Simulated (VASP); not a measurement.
Consider the following.

```xyz
8
Lattice="0.0000 4.1356 4.1356 4.1356 0.0000 4.1356 4.1356 4.1356 0.0000" Properties=species:S:1:pos:R:3 pbc="T T T"
Zr     4.1356     4.1356     4.1356
Mn     0.0000     0.0000     0.0000
F      2.1092     4.1356     4.1356
F      6.1620     4.1356     4.1356
F      4.1356     2.1092     4.1356
F      4.1356     6.1620     4.1356
F      4.1356     4.1356     2.1092
F      4.1356     4.1356     6.1620
```

Method: PBEsol GGA, VASP's PBE PAW potentials (set 64) (plane waves; VASP). Numerical set-up: 400 eV cut-off, 4×4×4 Γ-centred mesh, Fermi-Dirac smearing of 0.020 eV, potentials Zr_sv Mn_pv F.

At this cut-off the stress carries a Pulay error, which pulls relaxed volumes low. The run has a spin-polarised start. Other spin orders were not tried in this run.

Question: Which forces act on the atoms, in eV/Å?

Answer: 
```json
[
 {"atom": "Zr1", "Fx": "0.000", "Fy": "0.000", "Fz": "0.000"},
 {"atom": "Mn2", "Fx": "0.000", "Fy": "0.000", "Fz": "0.000"},
 {"atom": "F3", "Fx": "0.195", "Fy": "0.000", "Fz": "0.000"},
 {"atom": "F4", "Fx": "-0.195", "Fy": "0.000", "Fz": "0.000"},
 {"atom": "F5", "Fx": "0.000", "Fy": "0.195", "Fz": "0.000"},
 {"atom": "F6", "Fx": "0.000", "Fy": "-0.195", "Fz": "0.000"},
 {"atom": "F7", "Fx": "0.000", "Fy": "0.000", "Fz": "0.195"},
 {"atom": "F8", "Fx": "0.000", "Fy": "0.000", "Fz": "-0.195"}
]
```

Question: Give the stress tensor in GPa (positive for a compressed cell).

Answer: 
```
-9.94   0.00   0.00
 0.00  -9.94   0.00
 0.00   0.00  -9.94
```
The pressure is its mean diagonal, -9.94 GPa.

The structure comes from a computed database's ZrMnF6 entry; how it stands against other phases isn't given here. The cell was not relaxed at this level.
